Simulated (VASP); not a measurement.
# GdAgO2 (R-3m) in VASP: further runs

GdAgO2 is run at these levels: PBEsol; tasks: single point.

Program: VASP 6.6.1. These are calculated values, not measurements. Logs are shortened: lines on timing, memory, paths and dates and some standing lists are left out, and cuts for length are marked.

**1. The cell of the first run**

It takes space group R-3m (No. 166, trigonal). Conventional cell: a = 3.519 Å, b = 3.519 Å, c = 15.791 Å, α = 90.00°, β = 90.00°, γ = 120.00°. Ag (site symmetry -3m) has 6 O at 2.54 Å and 6 Gd at 3.32 Å within 3.4 Å. Within 3.1 Å of Gd (site symmetry -3m) lie 6 O at 2.31 Å. Within 3.1 Å of O (site symmetry 3m) lie 3 Gd at 2.31 Å and 3 Ag at 2.54 Å and 3 O at 2.99 Å.

**2. Single point, PBEsol, collinear spin, ferromagnetic start**

The input, INCAR:

```
SYSTEM = GdAgO2
  PREC = Accurate
  ENCUT = 520
  EDIFF = 1E-6
  ISMEAR = 0
  SIGMA = 0.05
  LREAL = .False.
  LASPH = .True.
  NELM = 150
  ALGO = Normal
  ISIF = 2
  LWAVE = .False.
  LCHARG = .False.
  ISPIN = 2
  MAGMOM = 0 7.45 0 0
  LORBIT = 11
  LMAXMIX = 6
  GGA = PS
  NBANDS = 32
```

The input, KPOINTS:

```
Automatic mesh
0
Gamma
  10 10 10
  0 0 0
```

The input, POSCAR:

```
GdAgO2
1.0
    1.7594485415      1.0158180890      5.2636622046
   -1.7594485415      1.0158180890      5.2636622046
    0.0000000000     -2.0316361781      5.2636622046
Ag Gd O
1 1 2
Direct
    0.5000000000      0.5000000000      0.5000000000
    0.0000000000      0.0000000000      0.0000000000
    0.2636842680      0.2636842680      0.2636842680
    0.7363157320      0.7363157320      0.7363157320
```

Potentials or basis: VASP PAW PBE potentials, release 64 (Ag, Gd, O).

Run with:

```
$ cat potpaw_PBE.64/Ag/POTCAR potpaw_PBE.64/Gd/POTCAR potpaw_PBE.64/O/POTCAR > POTCAR
$ mpirun -np 1 vasp_std > vasp.out
```

OUTCAR:

```text
SYSTEM = GdAgO2
   PREC = Accurate
   ENCUT = 520
   EDIFF = 1E-6
   ISMEAR = 0
   LREAL = .False.
   LASPH = .True.
   NELM = 150
   ISIF = 2
   ISPIN = 2
   LORBIT = 11
   GGA = PS

 ion  position               nearest neighbor table
   1  0.500  0.500  0.500-   3 2.54   4 2.54   3 2.54   3 2.54   4 2.54   4 2.54   2 3.32   2 3.32
                             2 3.32   2 3.32   2 3.32   2 3.32
   2  0.000  0.000  0.000-   4 2.31   3 2.31   4 2.31   4 2.31   3 2.31   3 2.31   1 3.32   1 3.32
                             1 3.32   1 3.32   1 3.32   1 3.32
   3  0.264  0.264  0.264-   2 2.31   2 2.31   2 2.31   1 2.54   1 2.54   1 2.54
   4  0.736  0.736  0.736-   2 2.31   2 2.31   2 2.31   1 2.54   1 2.54   1 2.54

  LATTYP: Found a trigonal (rhomboedric) cell.
 ALAT       =     5.6421348233
 COS(alpha) =     0.8055104752

  Lattice vectors:

 A1 = (   1.7594485415,   1.0158180890,   5.2636622046)
 A2 = (  -1.7594485415,   1.0158180890,   5.2636622046)
 A3 = (   0.0000000000,  -2.0316361781,   5.2636622046)

Analysis of symmetry for initial positions (statically):
=====================================================================
 Subroutine PRICEL returns:
 Original cell was already a primitive cell.

 Routine SETGRP: Setting up the symmetry group for a
 trigonal (rhombohedral) supercell.

 Subroutine GETGRP returns: Found 12 space group operations
 (whereof 12 operations were pure point group operations)
 out of a pool of 12 trial point group operations.

The static configuration has the point symmetry D_3d.

Analysis of symmetry for dynamics (positions and initial velocities):
=====================================================================
 Subroutine PRICEL returns:
 Original cell was already a primitive cell.

 Routine SETGRP: Setting up the symmetry group for a
 trigonal (rhombohedral) supercell.

 Subroutine GETGRP returns: Found 12 space group operations
 (whereof 12 operations were pure point group operations)
 out of a pool of 12 trial point group operations.

The dynamic configuration has the point symmetry D_3d.

Analysis of structural, dynamic, and magnetic symmetry:
=====================================================================
 Subroutine PRICEL returns:
 Original cell was already a primitive cell.

 Routine SETGRP: Setting up the symmetry group for a
 trigonal (rhombohedral) supercell.

 Subroutine GETGRP returns: Found 12 space group operations
 (whereof 12 operations were pure point group operations)
 out of a pool of 12 trial point group operations.

The overall configuration has the point symmetry D_3d.

 Subroutine INISYM returns: Found 12 space group operations
 (whereof 12 operations are pure point group operations),
 and found     1 'primitive' translations

----------------------------------------------------------------------------------------

                                     Primitive cell

  volume of cell :      56.4458

  direct lattice vectors                    reciprocal lattice vectors
     1.759448542  1.015818089  5.263662205     0.284179951  0.164071371  0.063327265
    -1.759448542  1.015818089  5.263662205    -0.284179951  0.164071371  0.063327265
     0.000000000 -2.031636178  5.263662205     0.000000000 -0.328142742  0.063327265

  length of vectors
     5.642134823  5.642134823  5.642134823     0.334197549  0.334197549  0.334197549

  position of ions in fractional coordinates (direct lattice)
     0.500000000  0.500000000  0.500000000
     0.000000000  0.000000000  0.000000000
     0.263684268  0.263684268  0.263684268
     0.736315732  0.736315732  0.736315732

  ion indices of the primitive-cell ions
   primitive index   ion index
                 1           1
                 2           2
                 3           3
                 4           4

----------------------------------------------------------------------------------------

 KPOINTS: Automatic mesh

Automatic generation of k-mesh.
 Grid dimensions read from file:
 generate k-points for:   10   10   10

 Generating k-lattice:

  Cartesian coordinates                     Fractional coordinates (reciprocal lattice)
     0.028417995  0.016407137  0.006332727     0.100000000  0.000000000  0.000000000
    -0.028417995  0.016407137  0.006332727     0.000000000  0.100000000  0.000000000
     0.000000000 -0.032814274  0.006332727    -0.000000000 -0.000000000  0.100000000

  Length of vectors
     0.033419755  0.033419755  0.033419755

  Shift w.r.t. Gamma in fractional coordinates (k-lattice)
     0.000000000  0.000000000  0.000000000

 Subroutine IBZKPT returns following result:
 ===========================================

 Found    116 irreducible k-points:

 Following reciprocal coordinates:
            Coordinates               Weight
  0.000000  0.000000  0.000000      1.000000
  0.100000 -0.000000  0.000000      6.000000
  0.200000 -0.000000  0.000000      6.000000
  0.300000 -0.000000  0.000000      6.000000
  0.400000 -0.000000 -0.000000      6.000000
  0.500000 -0.000000  0.000000      3.000000
[... 16 lines left out ...]
  0.300000  0.300000  0.000000      6.000000
  0.400000  0.300000  0.000000     12.000000
 [... further k-points ...]
   k-points           NKPTS =    116   k-points in BZ     NKDIM =    116   number of bands    NBANDS=     32
   number of dos      NEDOS =    301   number of ions     NIONS =      4
   total plane-waves  NPLWV =  74088
   dimension x,y,z NGX =    42 NGY =   42 NGZ =   42
   dimension x,y,z NGXF=    84 NGYF=   84 NGZF=   84
   ions per type =               1   1   2
   NGX,Y,Z   is equivalent  to a cutoff of  12.38, 12.38, 12.38 a.u.
   NGXF,Y,Z  is equivalent  to a cutoff of  24.75, 24.75, 24.75 a.u.
 SYSTEM =  GdAgO2
   PREC   = accura    normal or accurate (medium, high low for compatibility)
   ISTART =      0    job   : 0-new  1-cont  2-samecut
   ICHARG =      2    charge: 1-file 2-atom 10-const
   ISPIN  =      2    spin polarized calculation?
   LNONCOLLINEAR =      F non collinear calculations
   LSORBIT =      F    spin-orbit coupling
   LASPH  =      T    aspherical Exc in radial PAW
   ENCUT  =  520.0 eV  38.22 Ry    6.18 a.u.  10.49 10.49 10.49*2*pi/ulx,y,z
   NELM   =    150;   NELMIN=  2; NELMDL= -5     # of ELM steps
   EDIFF  = 0.1E-05   stopping-criterion for ELM
   LREAL  =      F    real-space projection
   EDIFFG = 0.1E-04   stopping-criterion for IOM
   NSW    =      0    number of steps for IOM
   IBRION =     -1    ionic relax: 0-MD 1-quasi-New 2-CG
   NFREE  =      0    steps in history (QN), initial steepest desc. (CG)
   ISIF   =      2    stress and relaxation
   ISYM   =      2    0-nonsym 1-usesym 2-fastsym
   POTIM  = 0.5000    time-step for ionic-motion
   TEBEG  =    0.0;   TEEND  =   0.0 temperature during run
   PSTRESS=    0.0 pullay stress
   NELECT =      41.0000    total number of electrons
   NUPDOWN=      -1.0000    fix difference up-down
   EMIN   =  10.00;   EMAX   =-10.00  energy-range for DOS
   EFERMI =   0.00;   METHOD = LEGACY
   ISMEAR =     0;   SIGMA  =   0.05  broadening in eV -4-tet -1-fermi 0-gaus
   EFERMI_NEDOS =   21; number of points for ismear=-14 and -15
   IALGO  =     38    algorithm
   IMIX   =      4    mixing-type and parameters
     AMIX     =   0.40;   BMIX     =  1.00
     AMIX_MAG =   1.60;   BMIX_MAG =  1.00
  volume/ion in A,a.u.               =      14.11        95.23
  Fermi-wavevector in a.u.,A,eV,Ry     =   1.471608  2.780936 29.465193  2.165631
  Thomas-Fermi vector in A             =   2.586723
   LORBIT       =     11    0 simple, 1 ext, 2 COOP (PROOUT), +10 PAW based schemes
   GGA     = PS    functional components
   LHFCALC =     F    Hartree Fock is set to
   AEXX    =    0.0000 exact exchange contribution
   IVDW    =     0    specifies the selected vdW correction
   LEPSILON=     F    determine dielectric tensor
   LRPA    =     F    only Hartree local field effects (RPA)
 spin polarized calculation
 Gauss-broadening in eV      SIGMA  =   0.05
  energy-cutoff  :      520.00
  volume of cell :       56.45
 maximum number of plane-waves:      1550
 NGX is ok and might be reduce to    42
   NGX = 21   NGY = 21   NGZ = 21

 number of electron      40.9999997 magnetization       6.9999457

 Free energy of the ion-electron system (eV)
  ---------------------------------------------------
  ext. energy  EPLUGINS =         0.00000000
  ---------------------------------------------------
  free energy    TOTEN  =       -34.12720884 eV

  energy without entropy =      -34.12720884  energy(sigma->0) =      -34.12720884

 E-fermi :   4.2482     XC(G=0): -11.7873

 val. band max:        4.0019213289   @ k =  -0.1000   0.2000   0.1000
 cond. band min:       4.8821309243   @ k =   0.0000   0.0000   0.0000
 fundamental gap:      0.8802095954
 Fermi energy:         4.2481711204

 spin component 1

 k-point     1 :       0.0000    0.0000    0.0000
  band No.  band energies     occupation
      1     -38.9680      1.00000
      2     -17.1091      1.00000
      3     -16.1104      1.00000
      4     -16.1104      1.00000
      5     -13.2052      1.00000
      6     -11.7029      1.00000
[... 829 lines left out ...]
     31      13.4936      0.00000
     32      14.1047      0.00000

 [... further k-points ...]

 spin component 2

 k-point     1 :       0.0000    0.0000    0.0000
  band No.  band energies     occupation
      1     -35.9229      1.00000
      2     -15.5277      1.00000
      3     -13.9232      1.00000
      4     -13.9232      1.00000
      5     -13.1130      1.00000
      6     -11.0858      1.00000
[... 829 lines left out ...]
     31      14.3546      0.00000
     32      14.8359      0.00000

 [... further k-points ...]
[... 5 lines left out ...]
  --------------------------------------------------------------------------------------
  -------------------------------------------------------------------------------------
  Total        0.0493006      0.0493006     -0.0013651      0.0000000      0.0000000      0.0000000
  in kB        1.3993661      1.3993661     -0.0387473      0.0000000      0.0000000      0.0000000
  external PRESSURE =       0.9199950 kB  Pullay stress =       0.0000000 kB

 VOLUME and BASIS-vectors are now :
 -----------------------------------------------------------------------------
  energy-cutoff  :      520.00
  volume of cell :       56.45
      direct lattice vectors                 reciprocal lattice vectors
     1.759448542  1.015818089  5.263662205     0.284179951  0.164071371  0.063327265
    -1.759448542  1.015818089  5.263662205    -0.284179951  0.164071371  0.063327265
     0.000000000 -2.031636178  5.263662205     0.000000000 -0.328142742  0.063327265

 POSITION                                       TOTAL-FORCE (eV/Angst)
 -----------------------------------------------------------------------------------
      0.00000     -0.00000      7.89549         0.000000     -0.000000      0.000000
      0.00000      0.00000      0.00000        -0.000000     -0.000000      0.000000
      0.00000     -0.00000      4.16383        -0.000000      0.000000     -0.030930
      0.00000     -0.00000     11.62715        -0.000000     -0.000000      0.030930
 -----------------------------------------------------------------------------------
    total drift:                               -0.000000      0.000000     -0.000000

  FREE ENERGIE OF THE ION-ELECTRON SYSTEM (eV)
  ---------------------------------------------------
  free  energy   TOTEN  =       -34.1272088390 eV

  energy  without entropy=      -34.1272088390  energy(sigma->0) =      -34.12720884

 total charge

# of ion       s       p       d       f       tot
--------------------------------------------------
    1        0.225   0.172   9.341   0.000   9.738
    2        2.029   5.656   0.495   7.060  15.240
    3        1.563   3.389   0.000   0.000   4.952
    4        1.563   3.389   0.000   0.000   4.952
--------------------------------------------------
tot          5.380  12.605   9.836   7.060  34.882

 magnetization (x)

# of ion       s       p       d       f       tot
--------------------------------------------------
    1        0.001   0.001   0.009   0.000   0.012
    2       -0.005  -0.072   0.036   6.796   6.755
    3       -0.000   0.010   0.000   0.000   0.010
    4       -0.000   0.010   0.000   0.000   0.010
--------------------------------------------------
tot         -0.003  -0.050   0.045   6.796   6.787
```

It took 26 min on 1 thread of Intel Xeon Platinum 8488C (Sapphire Rapids), shared host; peak memory 0.58 GiB.

What came out:

* Free energy: -34.1272 eV
* Pressure: 0.1 GPa
* Largest force: 0.031 eV/Å
* Band gap on the k mesh: 0.88 eV, indirect (least direct gap 1.71 eV)
* Net moment: 7.00 μB per cell
* Site moments: Ag +0.01; Gd +6.75; O +0.01 μB
* Valence electrons inside the program's atomic spheres: Ag 9.74; Gd 15.24; O 4.95

Forces in eV/Å, atoms in the order of the input:
```
Ag   0.000  0.000  0.000
Gd   0.000  0.000  0.000
O    0.000  0.000 -0.031
O    0.000  0.000  0.031
```

Caveat: the PAW data sets were made with another functional, which shifts forces and pressure a little; spin-orbit coupling is left out, which moves the levels of the heavy elements; a cell with one magnetic atom can't hold antiferromagnetic order, which such compounds often take; without U or exact exchange the f levels are misplaced, which can shift volumes. A k mesh can miss the band edges.

**3. Single point, PBEsol, collinear spin, ferromagnetic start**

The input, INCAR:

```
  PREC = Accurate
  ENCUT = 520
  EDIFF = 1E-6
  ISMEAR = 0
  SIGMA = 0.05
  LREAL = F
  LASPH = T
  NELM = 150
  ALGO = Normal
  ISIF = 2
  LWAVE = F
  LCHARG = F
  ISPIN = 2
  MAGMOM = 0 7 0 0
  LORBIT = 11
  LMAXMIX = 6
  GGA = PS
  NBANDS = 32
```

The input, KPOINTS:

```
Automatic mesh
0
Gamma
  10 10 10
```

POSCAR is that of step 2.

Potentials or basis: VASP PAW PBE potentials, release 64 (Ag, Gd, O).

Run with:

```
$ cat potpaw_PBE.64/Ag/POTCAR potpaw_PBE.64/Gd/POTCAR potpaw_PBE.64/O/POTCAR > POTCAR
$ mpirun -np 1 vasp_std > vasp.out
```

OUTCAR:

```text
PREC = Accurate
   ENCUT = 520
   EDIFF = 1E-6
   ISMEAR = 0
   LREAL = F
   LASPH = T
   NELM = 150
   ISIF = 2
   ISPIN = 2
   LORBIT = 11
   GGA = PS

 ion  position               nearest neighbor table
   1  0.500  0.500  0.500-   3 2.54   4 2.54   3 2.54   3 2.54   4 2.54   4 2.54   2 3.32   2 3.32
                             2 3.32   2 3.32   2 3.32   2 3.32
   2  0.000  0.000  0.000-   4 2.31   3 2.31   4 2.31   4 2.31   3 2.31   3 2.31   1 3.32   1 3.32
                             1 3.32   1 3.32   1 3.32   1 3.32
   3  0.264  0.264  0.264-   2 2.31   2 2.31   2 2.31   1 2.54   1 2.54   1 2.54
   4  0.736  0.736  0.736-   2 2.31   2 2.31   2 2.31   1 2.54   1 2.54   1 2.54

  LATTYP: Found a trigonal (rhomboedric) cell.
 ALAT       =     5.6421348233
 COS(alpha) =     0.8055104752

  Lattice vectors:

 A1 = (   1.7594485415,   1.0158180890,   5.2636622046)
[... 1056 lines left out ...]
      6     -11.0861      1.00000
[... 829 lines left out ...]
     31      14.3544      0.00000
     32      14.8357      0.00000

 [... further k-points ...]
[... 5 lines left out ...]
  --------------------------------------------------------------------------------------
  -------------------------------------------------------------------------------------
  Total        0.0509336      0.0509336      0.0025511      0.0000000     -0.0000000      0.0000000
  in kB        1.4457179      1.4457179      0.0724103      0.0000000     -0.0000000      0.0000000
  external PRESSURE =       0.9879487 kB  Pullay stress =       0.0000000 kB

 VOLUME and BASIS-vectors are now :
 -----------------------------------------------------------------------------
  energy-cutoff  :      520.00
  volume of cell :       56.45
      direct lattice vectors                 reciprocal lattice vectors
     1.759448542  1.015818089  5.263662205     0.284179951  0.164071371  0.063327265
    -1.759448542  1.015818089  5.263662205    -0.284179951  0.164071371  0.063327265
     0.000000000 -2.031636178  5.263662205     0.000000000 -0.328142742  0.063327265

 POSITION                                       TOTAL-FORCE (eV/Angst)
 -----------------------------------------------------------------------------------
      0.00000     -0.00000      7.89549         0.000000     -0.000000      0.000000
      0.00000      0.00000      0.00000        -0.000000     -0.000000      0.000000
      0.00000     -0.00000      4.16383        -0.000000      0.000000     -0.030039
      0.00000     -0.00000     11.62715        -0.000000     -0.000000      0.030039
 -----------------------------------------------------------------------------------
    total drift:                               -0.000000      0.000000     -0.000000

  FREE ENERGIE OF THE ION-ELECTRON SYSTEM (eV)
  ---------------------------------------------------
  free  energy   TOTEN  =       -34.1272088748 eV

  energy  without entropy=      -34.1272088748  energy(sigma->0) =      -34.12720887

 total charge

# of ion       s       p       d       f       tot
--------------------------------------------------
    1        0.225   0.172   9.341   0.000   9.738
    2        2.029   5.656   0.495   7.060  15.240
    3        1.563   3.389   0.000   0.000   4.952
    4        1.563   3.389   0.000   0.000   4.952
--------------------------------------------------
tot          5.380  12.605   9.836   7.060  34.882

 magnetization (x)

# of ion       s       p       d       f       tot
--------------------------------------------------
    1        0.001   0.001   0.009   0.000   0.012
    2       -0.004  -0.072   0.036   6.796   6.755
    3       -0.000   0.010   0.000   0.000   0.010
    4       -0.000   0.010   0.000   0.000   0.010
--------------------------------------------------
tot         -0.003  -0.050   0.045   6.796   6.787
```

OSZICAR:

```text
N       E                     dE             d eps       ncg     rms          rms(c)
DAV:   1     0.297969882994E+03    0.29797E+03   -0.16976E+04 22112   0.666E+03
DAV:   2     0.252706701627E+01   -0.29544E+03   -0.25879E+03 22616   0.718E+02
[... 15 lines left out ...]
DAV:  18    -0.341272510770E+02   -0.53966E-04   -0.23083E-04 26952   0.652E-01    0.558E-01
DAV:  19    -0.341272178111E+02    0.33266E-04   -0.15001E-04 25144   0.919E-01    0.151E-01
DAV:  20    -0.341272069979E+02    0.10813E-04   -0.47959E-05 25680   0.533E-01    0.473E-02
DAV:  21    -0.341272074472E+02   -0.44929E-06   -0.29780E-05 26304   0.224E-01    0.159E-02
DAV:  22    -0.341272088249E+02   -0.13777E-05   -0.14928E-05 21712   0.586E-02    0.174E-02
DAV:  23    -0.341272088748E+02   -0.49915E-07   -0.84175E-07 10176   0.602E-02
   1 F= -.34127209E+02 E0= -.34127209E+02  d E =-.603159E-14  mag=     7.0000
```

It took 29 min on 1 thread of Intel Xeon Platinum 8488C (Sapphire Rapids), shared host; peak memory 0.58 GiB.

Results:

* Free energy: -34.1272 eV
* Pressure: 0.1 GPa
* Largest force: 0.030 eV/Å
* Band gap on the k mesh: 0.88 eV, indirect (least direct gap 1.71 eV)
* Net moment: 7.00 μB per cell
* Site moments: Ag +0.01; Gd +6.75; O +0.01 μB
* Valence electrons inside the program's atomic spheres: Ag 9.74; Gd 15.24; O 4.95

Forces on the atoms (eV/Å):
```
Ag   0.000  0.000  0.000
Gd   0.000  0.000  0.000
O    0.000  0.000 -0.030
O    0.000  0.000  0.030
```

Stress tensor (GPa, compression positive):
```
0.14 0.00 0.00
0.00 0.14 0.00
0.00 0.00 0.01
```

Caveat: the PAW data sets were made with another functional, which shifts forces and pressure a little; spin-orbit coupling is left out, which moves the levels of the heavy elements; a cell with one magnetic atom can't hold antiferromagnetic order, which such compounds often take; without U or exact exchange the f levels are misplaced, which can shift volumes. A k mesh can miss the band edges.
